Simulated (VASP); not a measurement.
# C₂H₂O, self-consistent run: which settings are enough?

C₂H₂O, molecule in box, 5 atoms in the cell. PBEsol; PAW potentials C, O, H (PBE set). VASP 6.6.1. The cell is changed on purpose: last atom moved by 0.08 Å along z.

Wanted: energy within 2 meV/atom; forces within 0.01 eV/Å.

What the run is for: forces; Accuracy asked: standard.

POSCAR:
```
H2C2O
1.0
   12.0000000000      0.0000000000      0.0000000000
    0.0000000000     12.0000000000      0.0000000000
    0.0000000000      0.0000000000     11.0000000000
C O H
2 1 2
Direct
    0.4657291700      0.5127333300      0.4696818200
    0.5404875000      0.4536666700      0.5272454500
    0.6066291700      0.4014000000      0.5781727300
    0.3955375000      0.4713750000      0.4280090900
    0.4751708300      0.6021000000      0.4718545500
```

The series start from Plane-wave cutoff (eV): 520; Precision mode (PREC): Accurate; Projection operators (LREAL): False; Electronic algorithm: ALGO=Normal; Density mixing: defaults. Each series keeps the choices made before it, and each single choice may use up half of a tolerance.

## Plane-wave cutoff (eV)

| Plane-wave cutoff (eV) | Energy less reference (meV/atom) | Forces, largest deviation (eV/Å) | SCF iterations | Time (s) |
|---|---|---|---|---|
| 400 | 1.5 | 0.038 | 27 | 143 |
| 460 | 4.2 | 0.038 | 27 | 210 |
| 520 | 4.4 | 0.029 | 27 | 321 |
| 600 | 2.6 | 0.009 | 27 | 241 |
| 720 (reference) | 0.0 | 0.000 | 27 | 309 |

Chosen: 720; the next looser run is off by more than half of the tolerance, so convergence isn't shown beyond this value.

## Precision mode (PREC)

| Precision mode (PREC) | Energy less reference (meV/atom) | Forces, largest deviation (eV/Å) | SCF iterations | Time (s) |
|---|---|---|---|---|
| SingleN | -0.1 | 0.012 | 27 | 59 |
| Normal | 0.0 | 0.001 | 27 | 155 |
| Accurate (reference) | 0.0 | 0.000 | 27 | 309 |

Chosen: Normal, the loosest value from which every tighter one stays within half of the tolerance.

## Projection operators (LREAL)

| Projection operators (LREAL) | Energy less reference (meV/atom) | Forces, largest deviation (eV/Å) | SCF iterations | Time (s) |
|---|---|---|---|---|
| False | 0.0 | 0.000 | 27 | 155 |
| Auto, ROPT -0.0001 | -0.1 | 0.001 | 27 | 145 |
| Auto, ROPT -0.00025 | -0.3 | 0.004 | 27 | 144 |
| Auto, ROPT -0.0005 | 0.2 | 0.013 | 27 | 143 |
| Auto, ROPT -0.001 | 0.1 | 0.016 | 27 | 149 |
| Auto, ROPT -0.002 | -1.2 | 0.153 | 27 | 146 |

Chosen: False; no other choice that stays within half of the tolerance saves 30 % of the time.

## Electronic algorithm

| Electronic algorithm | Energy less reference (meV/atom) | Forces, largest deviation (eV/Å) | SCF iterations | Time (s) |
|---|---|---|---|---|
| ALGO=Normal | 0.0 | 0.000 | 27 | 155 |
| ALGO=Fast | 0.0 | 0.000 | 26 | 141 |
| ALGO=VeryFast | ran out of time | ran out of time | 81 | 539 |
| ALGO=All ISEARCH=1 | 0.0 | 0.001 | 21 | 140 |
| ALGO=All ISEARCH=0 | 0.0 | 0.001 | 21 | 145 |
| ALGO=Damped TIME=0.4 | 0.0 | 0.000 | 31 | 120 |
| ALGO=Damped TIME=0.1 | 0.0 | 0.000 | 53 | 178 |

Chosen: ALGO=Normal.

## All choices together

| Input | Energy less reference (meV/atom) | Forces, largest deviation (eV/Å) | Time (s) |
|---|---|---|---|
| the program's defaults (naive) | 4.5 | 0.039 | 47 |
| chosen settings | 0.0 | 0.001 | 155 |
| reference settings throughout | 0.0 | 0.000 | 309 |

The chosen settings stay within the tolerance of the reference run, but the reference itself isn't shown to be converged in: Plane-wave cutoff (eV).

## The input

INCAR:
```
SYSTEM = H2C2O
ALGO = Normal
EDIFF = 1E-6
EFERMI = MIDGAP
ENCUT = 720
GGA = PS
GGA_COMPAT = .False.
ISIF = 0
ISMEAR = 0
LASPH = .True.
LCHARG = .False.
LREAL = .False.
LWAVE = .False.
NELM = 120
NELMDL = -8
PREC = Normal
SIGMA = 0.03
```

KPOINTS:
```
k-points
0
Gamma
  1 1 1
```

Commands:
```
cat potpaw_PBE.64/C/POTCAR potpaw_PBE.64/O/POTCAR potpaw_PBE.64/H/POTCAR > POTCAR
mpirun -np 1 vasp_gam > vasp.out
```

The chosen input took VASP 6.6.1 155 s on 1 core (AMD EPYC 7R43 (Zen 3)), a shared host.

## An input that fails: too few bands

VASP's message: The number of bands is not sufficient to hold all electrons. I am sorry, but this calculation does not make sense. If you want to calculate only selected states, you need to set either EFERMI or EREF. EREF specifies around which energy states are supposed to be calculated. I found NBANDS = 7, NELECT = ….

Changes against the starting input:
```
- NELM = 120
+ NELM = 61
+ NBANDS = 7
```
